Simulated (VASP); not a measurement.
# Vegard's rule and bowing in InGaAs

How do cell and gap change as In replaces Ga in InGaAs? Each composition is one ordered cell with 8 mixed sites.

Program: VASP 6.6.1. Level of theory: LDA; plane waves and PAW (In_d, Ga_d, As); cell typed or built by script, in the first sound run; inputs show where later runs differ. Results are calculated unless marked as measured.

## (1) The structure

The structure is cubic, space group F-43m (No. 216). Conventional cell: a = 12.015 Å, b = 12.015 Å, c = 12.015 Å, α = 90.00°, β = 90.00°, γ = 90.00°. In has 4 As at 2.60 Å nearest. Nearest to In lie 4 As at 2.60 Å. Nearest to Ga lie 4 As at 2.60 Å. As has 4 In at 2.60 Å nearest. Nearest to As lie 3 In at 2.60 Å and 1 Ga at 2.60 Å. 7 of 8 Ga sites hold In, ordered to mimic a random alloy; start cell by Vegard's rule. Farther neighbours are not listed.

Structure file:

```xyz
16
Lattice="0.0000 6.0074 6.0074 6.0074 0.0000 6.0074 6.0074 6.0074 0.0000" Properties=species:S:1:pos:R:3 pbc="T T T"
In    0.0000    0.0000    0.0000
In    3.0037    3.0037    0.0000
In    3.0037    0.0000    3.0037
In    6.0074    3.0037    3.0037
In    0.0000    3.0037    3.0037
In    3.0037    6.0074    3.0037
In    3.0037    3.0037    6.0074
Ga    6.0074    6.0074    6.0074
As    1.5018    1.5018    1.5018
As    4.5055    4.5055    1.5018
As    4.5055    1.5018    4.5055
As    7.5092    4.5055    4.5055
As    1.5018    4.5055    4.5055
As    4.5055    7.5092    4.5055
As    4.5055    4.5055    7.5092
As    7.5092    7.5092    7.5092
```

## (2) Relax the crystal, LDA

One member in full, x = 0.875: cell and atoms relax from a start by Vegard's rule.

This step took 2 runs in a row; the last is shown.

Level: LDA; plane waves and PAW (In_d, Ga_d, As); cell typed or built by script.

Contents of INCAR:

```
SYSTEM = In7GaAs8
PREC = Accurate
ENCUT = 400
EDIFF = 1E-06
NELM = 120
ISMEAR = 0
SIGMA = 0.02
LREAL = .FALSE.
ALGO = Normal
GGA = CA
NBANDS = 89
LORBIT = 11
LWAVE = .FALSE.
LCHARG = .FALSE.
KPAR = 8
IBRION = 2
NSW = 60
ISIF = 3
EDIFFG = -0.015
POTIM = 0.4
```

Contents of POSCAR:

```
In7GaAs8
1.0
    0.0000000000      5.9790007138      5.9790007138
    5.9790007138      0.0000000000      5.9790007138
    5.9790007138      5.9790007138      0.0000000000
In Ga As
7 1 8
Direct
    0.0000000000      0.0000000000      0.0000000000
    0.9994431072      0.9994431072      0.5005568928
    0.9994431072      0.5005568928      0.9994431072
    0.9994431072      0.5005568928      0.5005568928
    0.5005568928      0.9994431072      0.9994431072
    0.5005568928      0.9994431072      0.5005568928
    0.5005568928      0.5005568928      0.9994431072
    0.5000000000      0.5000000000      0.5000000000
    0.1249832655      0.1249832655      0.1249832655
    0.1249832655      0.1249832655      0.6250502036
    0.1249832655      0.6250502036      0.1249832655
    0.1399378754      0.6200207082      0.6200207082
    0.6250502036      0.1249832655      0.1249832655
    0.6200207082      0.1399378754      0.6200207082
    0.6200207082      0.6200207082      0.1399378754
    0.6200207082      0.6200207082      0.6200207082
```

Contents of KPOINTS:

```
Automatic mesh
0
Gamma
4 4 4
0 0 0
```

Potentials, in the order of the species: In_d, Ga_d and As (LDA family, release 64).

Launch:

```
mpirun -np 8 vasp_std
```

Log:

```text
[banner, memory and clock lines left out]
running    8 mpi-ranks, on    1 nodes
[...]
|                                                                             |
|           W    W    AA    RRRRR   N    N  II  N    N   GGGG   !!!           |
|           W    W   A  A   R    R  NN   N  II  NN   N  G    G  !!!           |
|           W    W  A    A  R    R  N N  N  II  N N  N  G       !!!           |
|           W WW W  AAAAAA  RRRRR   N  N N  II  N  N N  G  GGG   !            |
|           WW  WW  A    A  R   R   N   NN  II  N   NN  G    G                |
|           W    W  A    A  R    R  N    N  II  N    N   GGGG   !!!           |
|                                                                             |
|     For optimal performance we recommend to set                             |
|       NCORE = 2 up to number-of-cores-per-socket                            |
|     NCORE specifies how many cores store one orbital (NPAR=cpu/NCORE).      |
|     This setting can greatly improve the performance of VASP for DFT.       |
[...]
|     Unfortunately you need to use the default for GW and RPA                |
|     calculations (for HF NCORE is supported but not extensively tested      |
|     yet).                                                                   |
|                                                                             |

 LDA part: xc-table for (Slater(with rela. corr.)+CA(PZ))
 , standard interpolation
 POSCAR, INCAR and KPOINTS ok, starting setup
[...]
entering main loop
       N       E                     dE             d eps       ncg     rms          rms(c)
DAV:   1     0.141490511704E+04    0.14149E+04   -0.52631E+04  1424   0.158E+03
DAV:   2     0.173119938969E+03   -0.12418E+04   -0.12034E+04  1464   0.459E+02
DAV:   3    -0.563077854499E+02   -0.22943E+03   -0.21915E+03  1645   0.206E+02
DAV:   4    -0.743077915613E+02   -0.18000E+02   -0.17737E+02  1725   0.566E+01
[...]
DAV:  12    -0.726533238375E+02   -0.43642E-05   -0.12842E-04  2192   0.538E-02    0.478E-02
DAV:  13    -0.726533247043E+02   -0.86678E-06   -0.10656E-05  1720   0.133E-02    0.318E-02
DAV:  14    -0.726533246986E+02    0.56152E-08   -0.77695E-07   952   0.837E-03
   1 F= -.72653325E+02 E0= -.72653084E+02  d E =-.726533E+02
[...]
reached required accuracy - stopping structural energy minimisation
```

The job ended after 58 s (8 MPI ranks of AMD EPYC 7R43, shared host; peak memory 3.3 GiB).

The logs omit lines about the potential files and the build; timing stands in the text.

Parts of OUTCAR (step 2):

```text
  Total        0.0588857      0.0588857      0.0588857      0.0000000      0.0000000      0.0000000
  in kB        0.2207010      0.2207010      0.2207010      0.0000000      0.0000000      0.0000000
  external PRESSURE =       0.2207010 kB  Pullay stress =       0.0000000 kB

 POSITION                                       TOTAL-FORCE (eV/Angst)
 -----------------------------------------------------------------------------------
      0.00000      0.00000      0.00000        -0.000000     -0.000000     -0.000000
      8.96850      8.96850     11.95134        -0.000000     -0.000000     -0.001386
      8.96850     11.95134      8.96850        -0.000000     -0.001386     -0.000000
      5.98566      8.96850      8.96850         0.001386     -0.000000     -0.000000
     11.95134      8.96850      8.96850        -0.001386     -0.000000     -0.000000
      8.96850      5.98566      8.96850        -0.000000      0.001386     -0.000000
      8.96850      8.96850      5.98566        -0.000000     -0.000000      0.001386
      5.97900      5.97900      5.97900        -0.000000     -0.000000     -0.000000
      1.49455      1.49455      1.49455         0.004668      0.004668      0.004668
      4.48445      4.48445      1.49455        -0.004668     -0.004668      0.004668
      4.48445      1.49455      4.48445        -0.004668      0.004668     -0.004668
      7.41421      4.54379      4.54379        -0.006051      0.006051      0.006051
      1.49455      4.48445      4.48445         0.004668     -0.004668     -0.004668
      4.54379      7.41421      4.54379         0.006051     -0.006051      0.006051
      4.54379      4.54379      7.41421         0.006051      0.006051     -0.006051
      7.41421      7.41421      7.41421        -0.006051     -0.006051     -0.006051
 -----------------------------------------------------------------------------------
    total drift:                                0.000001      0.000001      0.000001

  FREE ENERGIE OF THE ION-ELECTRON SYSTEM (eV)
  ---------------------------------------------------
  free  energy   TOTEN  =       -72.6533246986 eV

  energy  without entropy=      -72.6528426289  energy(sigma->0) =      -72.65308366

 reached required accuracy - stopping structural energy minimisation

[... 3 further parts left out ...]
[key lines of the parts left out:]
E-fermi :   4.4002
```

This run gave:

* energy(sigma→0) of the program: -72.6531 eV
* stress, compression positive: xx, yy, zz 0.02, 0.02, 0.02 GPa
* volume: 427.480 Å³
* ionic steps: 1

## (3) Gap at another level, TB-mBJ with spin-orbit coupling

The relaxed cell is solved again at a level better suited to gaps.

Level: TB-mBJ, spin-orbit coupling; plane waves and PAW (In_d, Ga_d, As); cell typed or built by script.

Contents of INCAR:

```
SYSTEM = In7GaAs8
PREC = Accurate
ENCUT = 400
EDIFF = 1E-06
NELM = 150
ISMEAR = 0
SIGMA = 0.02
LREAL = .FALSE.
ALGO = Normal
METAGGA = MBJ
LASPH = .TRUE.
LNONCOLLINEAR = .TRUE.
MAGMOM = 0 0 0 0 0 0 0 0 0 0 0 0 0 0 0 0 0 0 0 0 0 0 0 0 0 0 0 0 0 0 0 0 0 0 0 0 0 0 0 0 0 0 0 0 0 0 0 0
NBANDS = 154
GGA_COMPAT = .FALSE.
LSORBIT = .TRUE.
LWAVE = .FALSE.
LCHARG = .FALSE.
KPAR = 8
```

POSCAR is that of step 2.

KPOINTS is that of step 2.

Launch:

```
mpirun -np 8 vasp_ncl
```

Log:

```text
[banner, memory and clock lines left out]
running    8 mpi-ranks, on    1 nodes
[...]
[... a notice as in an earlier step ...]

|                                                                             |
|               ----> ADVICE to this user running VASP <----                  |
|                                                                             |
|     You enforced a specific xc type in the INCAR file but a different       |
|     [... a line on the potential file left out ...]
|     I HOPE YOU KNOW WHAT YOU ARE DOING!                                     |
|                                                                             |

 LDA part: xc-table for (None), standard interpolation
 POSCAR, INCAR and KPOINTS ok, starting setup
[...]
entering main loop
       N       E                     dE             d eps       ncg     rms          rms(c)
DAV:   1     0.890232913164E+03    0.89023E+03   -0.52358E+04  3080   0.182E+03
DAV:   2    -0.442149701558E+03   -0.13324E+04   -0.13204E+04  3104   0.536E+02
DAV:   3    -0.726189699026E+03   -0.28404E+03   -0.27445E+03  3446   0.248E+02
DAV:   4    -0.755608093385E+03   -0.29418E+02   -0.28997E+02  3696   0.727E+01
[...]
DAV:  38    -0.741288052973E+03    0.63055E-04   -0.81529E-09  1738   0.527E-04    0.111E-03
DAV:  39    -0.741288024667E+03    0.28307E-04   -0.53290E-09  1738   0.430E-04    0.113E-03
DAV:  40    -0.741288024871E+03   -0.20462E-06   -0.36872E-09  1738   0.368E-04
   1 F= -.74128802E+03 E0= -.74128802E+03  d E =-.978845E-12  mag=     0.0000    -0.0000     0.0000
```

The job ended after 30 min (8 MPI ranks; peak memory 14 GiB).

Parts of OUTCAR (step 3):

```text
  Total     -522.3394863   -522.3394863   -522.3394863     -0.0000000     -0.0000000      0.0000000
  in kB    -1957.7067062  -1957.7067062  -1957.7067062     -0.0000000     -0.0000000      0.0000000
  external PRESSURE =   -1957.7067062 kB  Pullay stress =       0.0000000 kB

 POSITION                                       TOTAL-FORCE (eV/Angst)
 -----------------------------------------------------------------------------------
      0.00000      0.00000      0.00000        -0.000000     -0.000000     -0.000000
      8.96850      8.96850     11.95134        -0.000000     -0.000000      0.188311
      8.96850     11.95134      8.96850        -0.000000      0.188311     -0.000000
      5.98566      8.96850      8.96850        -0.188311     -0.000000     -0.000000
     11.95134      8.96850      8.96850         0.188311     -0.000000     -0.000000
      8.96850      5.98566      8.96850        -0.000000     -0.188311     -0.000000
      8.96850      8.96850      5.98566        -0.000000     -0.000000     -0.188311
      5.97900      5.97900      5.97900        -0.000000     -0.000000     -0.000000
      1.49455      1.49455      1.49455         0.013656      0.013656      0.013656
      4.48445      4.48445      1.49455        -0.013656     -0.013656      0.013656
      4.48445      1.49455      4.48445        -0.013656      0.013656     -0.013656
      7.41421      4.54379      4.54379        -0.005989      0.005989      0.005989
      1.49455      4.48445      4.48445         0.013656     -0.013656     -0.013656
      4.54379      7.41421      4.54379         0.005989     -0.005989      0.005989
      4.54379      4.54379      7.41421         0.005989      0.005989     -0.005989
      7.41421      7.41421      7.41421        -0.005989     -0.005989     -0.005989
 -----------------------------------------------------------------------------------
    total drift:                                0.000002      0.000002      0.000002

  FREE ENERGIE OF THE ION-ELECTRON SYSTEM (eV)
  ---------------------------------------------------
  free  energy   TOTEN  =      -741.2880248712 eV

  energy  without entropy=     -741.2880248712  energy(sigma->0) =     -741.28802487

[... 1 part as in an earlier step ...]

[... 2 further parts left out ...]
[key lines of the parts left out:]
E-fermi :   4.9059
```

## (4) Gap at another level, HSE06

The relaxed cell is solved again at a level better suited to gaps.

Level: HSE06; plane waves and PAW (In_d, Ga_d, As); cell typed or built by script.

Contents of INCAR:

```
SYSTEM = In7GaAs8
PREC = Accurate
ENCUT = 400
EDIFF = 1E-05
NELM = 100
ISMEAR = 0
SIGMA = 0.02
LREAL = .FALSE.
ALGO = Normal
LHFCALC = .TRUE.
AEXX = 0.25
GGA = PE
HFSCREEN = 0.2
LASPH = .TRUE.
NBANDS = 77
PRECFOCK = Fast
LWAVE = .FALSE.
LCHARG = .FALSE.
NCORE = 8
```

POSCAR is that of step 3.

Contents of KPOINTS:

```
Automatic mesh
0
Gamma
2 2 2
0 0 0
```

Launch:

```
mpirun -np 8 vasp_std
```

Log:

```text
[banner, memory and clock lines left out]
running    8 mpi-ranks, on    1 nodes
[...]
[... a notice as in an earlier step ...]

 [... a notice as in an earlier step ...]

 LDA part: xc-table for (Slater+PW92), standard interpolation
 found WAVECAR, reading the header
 POSCAR, INCAR and KPOINTS ok, starting setup
[...]
reading WAVECAR
 the WAVECAR file was read successfully
 initial charge from wavefunction
 entering main loop
       N       E                     dE             d eps       ncg     rms          rms(c)
DAV:   1    -0.735466255579E+02   -0.73547E+02   -0.11866E+01   588   0.281E+01    0.106E+01
DAV:   2    -0.736499620858E+02   -0.10334E+00   -0.82220E-01   535   0.565E+00    0.943E+00
DAV:   3    -0.736228200745E+02    0.27142E-01   -0.11734E-01   596   0.257E+00    0.836E+00
DAV:   4    -0.736133003349E+02    0.95197E-02   -0.16400E-02   564   0.877E-01    0.546E+00
[...]
DAV:   8    -0.736100398916E+02    0.52794E-04   -0.50996E-05   388   0.367E-02    0.800E-01
DAV:   9    -0.736100289919E+02    0.10900E-04   -0.18964E-05   284   0.224E-02    0.481E-01
DAV:  10    -0.736100303718E+02   -0.13799E-05   -0.12448E-05   276   0.176E-02
   1 F= -.73610030E+02 E0= -.73610030E+02  d E =-.339929E-22
```

Run time: 14 min. Hardware: 8 MPI ranks; peak memory 1.9 GiB.

Parts of OUTCAR (step 4):

```text
  LATTYP: Found a face centered cubic cell.
 ALAT       =    11.9580014276

 Subroutine GETGRP returns: Found 24 space group operations
 (whereof 24 operations were pure point group operations)

The static configuration has the point symmetry T_d .

 Found      3 irreducible k-points:

   k-points           NKPTS =      3   k-points in BZ     NKDIM =      8   number of bands    NBANDS=     77

   dimension x,y,z NGX =    56 NGY =   56 NGZ =   56
   dimension x,y,z NGXF=   112 NGYF=  112 NGZF=  112

   ENCUT  =  400.0 eV  29.40 Ry    5.42 a.u.  13.79 13.79 13.79*2*pi/ulx,y,z

   NELECT =     144.0000    total number of electrons

  exchange ACFDT corr.  =         0.00000000  see jH, gK, PRB 81, 115126

 E-fermi :   4.4183

 k-point     1 :       0.0000    0.0000    0.0000
  band No.  band energies     occupation
    ...
     68       3.2886      2.00000
     69       3.2886      2.00000
     70       4.2823      2.00000
     71       4.2823      2.00000
     72       4.2823      2.00000
     73       4.9086      0.00000
     74       5.8535      0.00000
     75       6.0544      0.00000
     76       6.0544      0.00000
     77       6.0544      0.00000

 k-point     2 :       0.5000    0.0000    0.0000
  band No.  band energies     occupation
    ...
     68       2.4035      2.00000
     69       3.5961      2.00000
     70       3.5961      2.00000
     71       3.7234      2.00000
     72       3.7234      2.00000
     73       6.1018      0.00000
     74       6.4945      0.00000
     75       7.1491      0.00000
     76       7.1519      0.00000
     77       7.1779      0.00000

 POSITION                                       TOTAL-FORCE (eV/Angst)
 -----------------------------------------------------------------------------------
      0.00000      0.00000      0.00000         0.000000      0.000000      0.000000
      8.96850      8.96850     11.95134        -0.000000     -0.000000      0.015163
      8.96850     11.95134      8.96850        -0.000000      0.015163      0.000000
      5.98566      8.96850      8.96850        -0.015163     -0.000000      0.000000
     11.95134      8.96850      8.96850         0.015163     -0.000000      0.000000
      8.96850      5.98566      8.96850        -0.000000     -0.015163      0.000000
      8.96850      8.96850      5.98566        -0.000000     -0.000000     -0.015163
      5.97900      5.97900      5.97900        -0.000000      0.000000      0.000000
      1.49455      1.49455      1.49455         0.001432      0.001432      0.001432
      4.48445      4.48445      1.49455        -0.001432     -0.001432      0.001432
      4.48445      1.49455      4.48445        -0.001432      0.001432     -0.001432
      7.41421      4.54379      4.54379        -0.007219      0.007219      0.007219
      1.49455      4.48445      4.48445         0.001432     -0.001432     -0.001432
      4.54379      7.41421      4.54379         0.007219     -0.007219      0.007219
      4.54379      4.54379      7.41421         0.007219      0.007219     -0.007219
      7.41421      7.41421      7.41421        -0.007219     -0.007219     -0.007219
 -----------------------------------------------------------------------------------
    total drift:                               -0.000282     -0.000124     -0.000164

  FREE ENERGIE OF THE ION-ELECTRON SYSTEM (eV)
  ---------------------------------------------------
  free  energy   TOTEN  =       -73.6100303718 eV

  energy  without entropy=      -73.6100303718  energy(sigma->0) =      -73.61003037

[... 1 part as in an earlier step ...]

[... 4 further parts left out ...]
```

Read from the output:

- energy(sigma→0) of the program: -73.6100 eV

## (5) The whole series

LASPH is off in runs at LDA and on in runs at HSE06 and TB-mBJ.

Hybrid runs start from orbitals of a short LDA run, not shown.

Runs beyond LDA use the data sets made with LDA; this shifts their levels slightly, and their total energies have another zero (at TB-mBJ, which has no energy functional, they mean nothing).

The other members went through these steps as far as the tables show, with one cutoff; 42 runs are not shown, of which 1 ended short or failed. The session took 103 core hours (wall time by ranks) on a shared machine.

The meshes were set by a spacing and differ between members (3×3×3, 4×4×4 in the relaxations), so energies across the line are not comparable and the mixing energy is left out.

```tsv
x	volume (Å³/atom)	cubic lattice constant from the volume (Å)	gap, LDA (eV)	gap, TB-mBJ with spin-orbit coupling (eV)	gap, HSE06 (eV)
0.000	22.022	5.606	0.523	1.690	1.692
0.125	22.675	5.661	?	?	
0.250	23.356	5.717	0.000	1.060	1.042
0.375	24.031	5.771	0.000	0.854	0.859
0.500	24.683	5.823	0.029	0.809	0.800
0.625	25.371	5.877	0.000	0.648	0.642
0.750	26.045	5.928	0.060	0.630	0.596
0.875	26.718	5.979	0.000	0.646	0.626
1.000	27.452	6.033	0.000	0.650	0.628
```

A blank entry does not apply, was not run or did not finish.

## (6) Bowing from the known rows

The column to fit: gap, TB-mBJ with spin-orbit coupling (eV).

A least-squares parabola through the 8 rows shown, with x the share of In: E = 1.683 x² − 2.663 x + 1.663 (eV), r.m.s. residual 0.035 eV.

For the withheld row, x = 0.125, the fit gives 1.3562 eV.

## (7) Checking the prediction

The calculation gives 1.3525 eV, so the prediction is 0.0037 eV too high, within twice the residual of the fit.

## (8) Results

| Quantity | Value |
| --- | --- |
| bowing parameter from the rows fitted, TB-mBJ with spin-orbit coupling | 1.68 eV |
| error of the predicted gap | 3.7 meV |
| slope of cubic lattice constant from the volume (Å) in x | 0.426 |

In words: Written as (1 − x)E₀ + xE₁ − b x(1 − x), the parabola has b = 1.68 eV. The column cubic lattice constant from the volume (Å) departs from the line between the ends by at most 0.005 Å of a span of 0.427 Å. A gap of 0.000 marks bands that touch or have changed order, and small gaps between such rows may be splittings of inverted bands; the order is not read here. Small ordered cells, some of them layered, can bow far more than a random alloy does. HSE06 ran on a coarse mesh that was not tested. One small ordered cell stands for each composition, so disorder is sampled once; gaps are read on the mesh. The cell folds zone-edge valleys onto Γ, so the gap is that of the lowest valley, whichever it is. HSE06 is without spin-orbit coupling, which would raise the valence top. All gaps belong to cells relaxed at LDA. Temperature, zero-point motion and excitons are left out.

[Lines on the potential files, build, host, timing and source positions are cut from VASP's logs without a mark.]

[Logs are printed without paths, hosts, clocks, repeated set-up lines and the standing remarks that a program may print on its own settings, such as how far it seeks lower states.]

[Hosts, paths, dates, database ids (printed as entryN), source tags and the programs' standing remarks are cut or masked in the printed files.]

[In band tables of VASP the shares of atoms and orbitals are scaled to a sum of 1 inside the atoms' spheres.]
